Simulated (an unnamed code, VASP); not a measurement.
**One calculation of GeB2C3, two programs**

```xyz
6
Lattice="2.8469 0.0000 0.0000 0.0000 2.8469 0.0000 0.0000 0.0000 8.6194" Properties=species:S:1:pos:R:3 pbc="T T T"
Ge    1.4234    1.4234    0.0000
B     1.4234    1.4234    2.7998
B     1.4234    1.4234    5.8196
C     0.0000    0.0000    7.2322
C     0.0000    0.0000    1.3871
C     0.0000    0.0000    4.3097
```

Change from the starting cell: species swapped into the Li3Tl2Cd type (P4/mmm, No. 123).

Alike in both runs: task relaxation of cell and atoms; functional PBE; k mesh 6 × 6 × 2; occupations gaussian, width 0.1 eV; no spin polarisation.

|  | VASP | unnamed code |
| --- | --- | --- |
| version | VASP 6.6.1 | unnamed code |
| potentials or method | VASP PAW PBE potentials, release 64 (Ge_d, B, C) | scalar-relativistic, plane waves, PAW |
| plane-wave cutoff (eV) | 600 | 420 |
| valence electrons in the cell | 32 | 32 |

```tsv
	VASP	unnamed code	unnamed code less VASP
gap on the k mesh at the Fermi level, each at its own relaxed structure (eV)	none	none	-
relaxed volume (Å³/atom)	8.85	8.87	+0.020
relaxed cell length with the largest relative difference (Å)	2.592	2.595	+0.0022
energy change over the relaxation (meV/atom)	-2019	-2021	-2.0
```

A gap of «none» marks a metal or a gap that the smearing closes.

Caveats: the k mesh is coarse (spacing up to 0.37 Å⁻¹), so the values aren't converged; the volume moved by over 15 % (VASP); the bands computed are all filled at some k points, so no gap is given.

How long it took:

|  | VASP | unnamed code |
| --- | --- | --- |
| wall time | not given | 49 s |
| run on | 1 core | 1 thread |
| processor | Intel Xeon 6975P-C (Granite Rapids) | Arm Neoverse N1 |
| launch command | `mpirun -np 1 vasp_std > vasp.out` | `dft run input.yaml --threads 1 --pin off --max-ram 2560MiB --backend cpu --events-out ev --progress --plain --runs-dir out` |

Each time is that of a single run on a shared host, so it is rough. The unnamed code's time covers its whole relaxation, of 14 steps. The unnamed code was a development build.
